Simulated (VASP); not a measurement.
OSZICAR of a VASP run on C$_{31}$Si$_{32}$:

### OSZICAR
```
       N       E                     dE             d eps       ncg     rms          rms(c)
DAV:   1    -0.557951091819E+03   -0.55795E+03   -0.95765E+00   642   0.775E+00    0.148E+01
DAV:   2    -0.558076840378E+03   -0.12575E+00   -0.28624E-01   702   0.126E+00    0.107E+01
DAV:   3    -0.558087103381E+03   -0.10263E-01   -0.36612E-02   741   0.468E-01    0.628E+00
DAV:   4    -0.558080713305E+03    0.63901E-02   -0.94041E-03   726   0.225E-01    0.361E+00
DAV:   5    -0.558078507359E+03    0.22059E-02   -0.15579E-03   720   0.912E-02    0.207E+00
DAV:   6    -0.558077766487E+03    0.74087E-03   -0.50009E-04   711   0.537E-02    0.118E+00
DAV:   7    -0.558077544516E+03    0.22197E-03   -0.15223E-04   711   0.296E-02    0.671E-01
DAV:   8    -0.558077473979E+03    0.70537E-04   -0.31808E-05   504   0.154E-02    0.389E-01
DAV:   9    -0.558077453739E+03    0.20240E-04   -0.20131E-05   450   0.120E-02    0.219E-01
DAV:  10    -0.558077449451E+03    0.42872E-05   -0.66170E-06   432   0.655E-03
   1 F= -.55807745E+03 E0= -.55807745E+03  d E =-.354704E-09  mag=     2.0000
```

Question: Which electronic solver shows in the log?

Answer: It is blocked Davidson (ALGO = Normal, or the opening steps of other solvers). The INCAR had ALGO = Normal.

Question: How was spin treated?

Answer: Collinear spin (ISPIN = 2): the summary line carries one mag value, 2.00 μB in the cell.

Question: Can the final energy be trusted as converged?

Answer: The calculation finished and met its thresholds. It stopped with EDIFF = 1E-5, NELM = 50 (HSE06 screened hybrid, plane waves, VASP's PBE PAW potentials (set 64)).  The cell is charged, with a uniform compensating background. The supercell is sampled at Γ alone, which is coarse: total energies, pressure and levels can be off, energies of defects by several tenths of an eV.

The cell is a supercell with a defect, built from SiC (zinc blende): vac_C, charge +2. The cell's shape comes from a PBE relaxation. The total moment is imposed (NUPDOWN), so this need not be the lowest spin state.
